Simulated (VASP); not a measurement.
VASP runs on SnO (space group P4/nmm) share one base input (PBE GGA, plane waves, VASP's PBE PAW potentials (set 64)) and change the settings named in each case.

### POSCAR
```
SnO
1
    3.8137000000     0.0000000000     0.0000000000
    0.0000000000     3.8137000000     0.0000000000
    0.0000000000     0.0000000000     4.8869100000
Sn O
2 2
Direct
  0.0000000000   0.5000000000   0.2353700000
  0.5000000000   0.0000000000   0.7646300000
  0.5000000000   0.5000000000   0.0000000000
  0.0000000000   0.0000000000   0.0000000000
```

### INCAR
```
# general
SYSTEM =SnO
PREC   =Accurate
ENCUT  =400
LREAL  =F
LASPH  =T

# electronic loop
EDIFF  =1E-6
NELM   =100
ALGO   =Normal
LMAXMIX=4

# smearing
ISMEAR =-1
SIGMA  =0.01

# functional
GGA    =PE

# ions
ISIF   =2

# output
LWAVE  =F
LCHARG =F
```

File KPOINTS:
```
kpoints
0
gamma
5 5 4
0 0 0
```

POTCAR, in this order: Sn_d O (PBE.64 set). Program: vasp_std.

| change | E(σ→0) (eV/atom) | pressure (GPa) | largest force (eV/Å) |
|---|---|---|---|
| base run | -5.6801 | 1.12 | 0.447 |
| GGA removed, POTCAR Sn_d O (LDA.64 set) | -6.4329 | (withheld) | (withheld) |
| GGA_COMPAT = .FALSE., LNONCOLLINEAR = .TRUE., LSORBIT = .TRUE., MAGMOM = 0.0 0.0 0.0 0.0 0.0 0.0 0.0 0.0 0.0 0.0 0.0 0.0, program vasp_ncl | -5.6992 | (withheld) | (withheld) |
| KPOINTS 3×3×3 Γ-centred mesh | -5.6850 | 0.92 | 0.521 |

**Question.** Complete the blanks.

**Answer.** 
- GGA_COMPAT = .FALSE., LNONCOLLINEAR = .TRUE., LSORBIT = .TRUE., MAGMOM = 0.0 0.0 0.0 0.0 0.0 0.0 0.0 0.0 0.0 0.0 0.0 0.0, program vasp_ncl, pressure (GPa): 1.08
- GGA_COMPAT = .FALSE., LNONCOLLINEAR = .TRUE., LSORBIT = .TRUE., MAGMOM = 0.0 0.0 0.0 0.0 0.0 0.0 0.0 0.0 0.0 0.0 0.0 0.0, program vasp_ncl, largest force (eV/Å): 0.449
- GGA removed, POTCAR Sn_d O (LDA.64 set), pressure (GPa): -5.67
- GGA removed, POTCAR Sn_d O (LDA.64 set), largest force (eV/Å): 0.139

Energies of different potentials or functionals have different zeros.  Unless said otherwise, spin-orbit coupling is left out, though it shifts the bands of the heavy elements here. At 400 eV the pressure can carry a Pulay error.

Left out are runs that ran out of time, are held back, or changed the cell or the kind of run, fixed moments of cells without a moment, rows past the twelfth, gaps on odd meshes, pressures of charged cells and columns that move by less than the noise.

The structure comes from a computed database's SnO entry; how it stands against other phases isn't given here. The cell was not relaxed at this level, forces remain on its atoms.
